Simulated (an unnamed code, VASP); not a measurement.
# Pt36C (C/Pt(100)) in two plane-wave programs, part 2 of 2

Wanted: the spread between two codes on one cell, functional and k mesh. Of the first pair: The structure shown is the start of the unnamed-code relaxation below; VASP solves that cell, so the two are compared at the walk's first step.

VASP 6.6.1 and the unnamed code.

So far. Step 4 (Side by side): The forces differ by 8.2 meV/Å r.m.s., which is 2.3 % of the r.m.s. force of 0.358 eV/Å (both taken over all components). Where the cell holds vacuum, a pressure given here is an average over it and none of the material. Step 5 (unnamed code: relaxation, PBE): This is the run of step 2 again, met here at its other cell.

**6. VASP: single point, PBE, relaxed atoms in a fixed cell, pair 2**

Level of this step: PBE; plane waves and PAW (Pt, C) (VASP).

The same cell, functional, mesh and smearing now go to VASP, with its own data sets.

INCAR reads:

```
SYSTEM = Pt36C
PREC = Accurate
ENCUT = 520
EDIFF = 1E-06
NELM = 120
ISMEAR = -1
SIGMA = 0.1
LREAL = Auto
ALGO = Normal
GGA = PE
NBANDS = 211
LASPH = .TRUE.
LORBIT = 11
LWAVE = .FALSE.
LCHARG = .FALSE.
ISIF = 2
LDIPOL = .TRUE.
IDIPOL = 3
DIPOL = 0.5 0.5 0.485
LVHAR = .TRUE.
GGA_COMPAT = .FALSE.
NELMDL = -8
```

POSCAR reads:

```
Pt36C
1.0
    8.3155757469      0.0000000000      0.0000000000
    0.0000000000      8.3155757469      0.0000000000
    0.0000000000      0.0000000000     24.9010472371
Pt C
36 1
Direct
    0.1666666667      0.1666666667      0.3614305822
    0.0000000000      0.0000000000      0.4401421312
    0.1666666667      0.1666666667      0.5214325871
    0.9943291096      0.9943291096      0.6056403744
    0.1666666667      0.5000000000      0.3614305822
    0.0000000000      0.3333333333      0.4401421312
    0.1666666667      0.5001891241      0.5206450090
    0.9943291096      0.3390042237      0.6056403744
    0.1666666667      0.8333333333      0.3614305822
    0.0000000000      0.6666666667      0.4401421312
    0.1666666667      0.8331442092      0.5206450090
    0.0006833997      0.6666666667      0.6008184043
    0.5000000000      0.1666666667      0.3614305822
    0.3333333333      0.0000000000      0.4401421312
    0.5001891241      0.1666666667      0.5206450090
    0.3390042237      0.9943291096      0.6056403744
    0.5000000000      0.5000000000      0.3614305822
    0.3333333333      0.3333333333      0.4401421312
    0.4990787973      0.4990787973      0.5212802633
    0.3390042237      0.3390042237      0.6056403744
    0.5000000000      0.8333333333      0.3614305822
    0.3333333333      0.6666666667      0.4401421312
    0.4990787973      0.8342545360      0.5212802633
    0.3326499336      0.6666666667      0.6008184043
    0.8333333333      0.1666666667      0.3614305822
    0.6666666667      0.0000000000      0.4401421312
    0.8331442092      0.1666666667      0.5206450090
    0.6666666667      0.0006833997      0.6008184043
    0.8333333333      0.5000000000      0.3614305822
    0.6666666667      0.3333333333      0.4401421312
    0.8342545360      0.4990787973      0.5212802633
    0.6666666667      0.3326499336      0.6008184043
    0.8333333333      0.8333333333      0.3614305822
    0.6666666667      0.6666666667      0.4401421312
    0.8342545360      0.8342545360      0.5212802633
    0.6666666667      0.6666666667      0.6002320020
    0.1666666667      0.1666666667      0.6093244296
```

KPOINTS reads:

```
Automatic mesh
0
Gamma
4 4 1
0 0 0
```

The projector-augmented-wave data sets are Pt and C (PBE family, release 64).

On the command line:

```bash
$ export OMP_NUM_THREADS=3
$ mpirun -np 1 vasp_std
```

The program printed:

```text
[... set-up lines as in an earlier step ...]
 entering main loop
       N       E                     dE             d eps       ncg     rms          rms(c)
DAV:   1     0.259016328386E+04    0.25902E+04   -0.15663E+05  2532   0.145E+03
DAV:   2     0.602132438787E+01   -0.25841E+04   -0.24088E+04  3016   0.289E+02
DAV:   3    -0.213255407600E+03   -0.21928E+03   -0.19961E+03  3072   0.764E+01
DAV:   4    -0.228244885470E+03   -0.14989E+02   -0.13458E+02  3720   0.169E+01
[...]
DAV:  38    -0.214198882105E+03   -0.29327E-05   -0.13531E-07  1442   0.108E-03    0.423E-04
DAV:  39    -0.214198885138E+03   -0.30338E-05   -0.13399E-07  1498   0.541E-04    0.621E-04
DAV:  40    -0.214198885949E+03   -0.81080E-06   -0.54159E-08  1434   0.294E-04
   1 F= -.21419889E+03 E0= -.21321130E+03  d E =-.197517E+01
```

Parts of OUTCAR (step 6):

```text
  Total      -17.6809721    -17.6809721     -0.1094564      0.0000000     -0.0000000      0.0000000
  in kB      -16.4518394    -16.4518394     -0.1018473      0.0000000     -0.0000000      0.0000000
  external PRESSURE =     -11.0018420 kB  Pullay stress =       0.0000000 kB

 POSITION                                       TOTAL-FORCE (eV/Angst)
 -----------------------------------------------------------------------------------
      1.38593      1.38593      9.00000         0.000000     -0.000000     -0.049213
      0.00000      0.00000     10.96000        -0.014578     -0.014578      0.089749
      1.38593      1.38593     12.98422         0.000000     -0.000000     -0.020473
      8.26842      8.26842     15.08108        -0.033682     -0.033682     -0.019279
      1.38593      4.15779      9.00000         0.000000     -0.004619     -0.063995
      0.00000      2.77186     10.96000        -0.014578      0.014578      0.089749
      1.38593      4.15936     12.96461         0.000000      0.002289     -0.006219
      8.26842      2.81902     15.08108        -0.033682      0.033682     -0.019279
      1.38593      6.92965      9.00000         0.000000      0.004619     -0.063995
      0.00000      5.54372     10.96000        -0.099459     -0.000000      0.080413
      1.38593      6.92807     12.96461         0.000000     -0.002289     -0.006219
      0.00568      5.54372     14.96101        -0.000924     -0.000000     -0.014829
      4.15779      1.38593      9.00000        -0.004619     -0.000000     -0.063995
      2.77186      0.00000     10.96000         0.014578     -0.014578      0.089749
[...]
-----------------------------------------------------------------------------------
    total drift:                               -0.000025     -0.000025     -0.060500

  FREE ENERGIE OF THE ION-ELECTRON SYSTEM (eV)
  ---------------------------------------------------
  free  energy   TOTEN  =      -214.1988859492 eV

  energy  without entropy=     -212.2237182108  energy(sigma->0) =     -213.21130208

[... 2 parts as in an earlier step ...]

[... 1 further part left out ...]
[key lines of the parts left out:]
E-fermi :  -0.3287
```

**7. Comparison**

What differs besides the data sets and the points named for the pairs above, as far as they apply: the data sets hold 652 valence electrons in the unnamed code (on its default PAW (the set named soft_2) files) and 364 in VASP. Total energies have different zeros and are not compared.

Compared:

```
                                   quantity  unnamed  VASP  difference
 work function, lower of the two faces (eV)    5.66  5.66        0.00
work function, higher of the two faces (eV)    5.69  5.70        0.00
```

Forces on 10 of the 37 atoms, those with the largest forces and the largest differences (eV/Å; atoms numbered as in POSCAR):

```
atom        unnamed x, y, z           VASP x, y, z
 Pt2  -0.016, -0.016, 0.086  -0.015, -0.015, 0.090
 Pt8   0.003, -0.003, 0.000  -0.034, 0.034, -0.019
Pt10   -0.102, 0.000, 0.077   -0.099, 0.000, 0.080
Pt14   0.016, -0.016, 0.086   0.015, -0.015, 0.090
Pt16   -0.003, 0.003, 0.000  0.034, -0.034, -0.019
Pt18    0.016, 0.016, 0.086    0.015, 0.015, 0.090
Pt20  -0.003, -0.003, 0.000   0.034, 0.034, -0.019
Pt22    0.102, 0.000, 0.077    0.099, 0.000, 0.080
Pt26   0.000, -0.102, 0.077   0.000, -0.099, 0.080
Pt30    0.000, 0.102, 0.077    0.000, 0.099, 0.080
```

The forces differ by 12 meV/Å r.m.s., which is 33.1 % of the r.m.s. force of 0.037 eV/Å (both taken over all components). Where the cell holds vacuum, a pressure given here is an average over it and none of the material.

**8. What came out**

* r.m.s. force difference (single point, PBE, start cell, pair 1): 2.3 % of the r.m.s. force
* r.m.s. force difference (single point, PBE, relaxed atoms in a fixed cell, pair 2): 12 meV/Å

What this shows: The r.m.s. force difference is 12 meV/Å (single point, PBE, relaxed atoms in a fixed cell, pair 2), at about the 12 meV/Å picked in this series as the mark of a large difference. The data sets hold unlike numbers of valence electrons (652 in the unnamed code and 364 in VASP), so part of the differences may come from the potentials. What causes the difference of the single point, PBE, relaxed atoms in a fixed cell, pair 2 pair stays open here. Such differences can come from data sets, numerical settings and the points named under the comparisons, not from the functional's error against experiment.

[Lines on the potential files, build, host, timing and source positions are cut from VASP's logs without a mark.]

[Logs are printed without paths, hosts, clocks, repeated set-up lines and the standing remarks that a program may print on its own settings, such as how far it seeks lower states.]

[Hosts, paths, dates, database ids (printed as entryN), source tags and the programs' standing remarks are cut or masked in the printed files.]

[VASP runs that did not converge can be left out without a line of their own.]
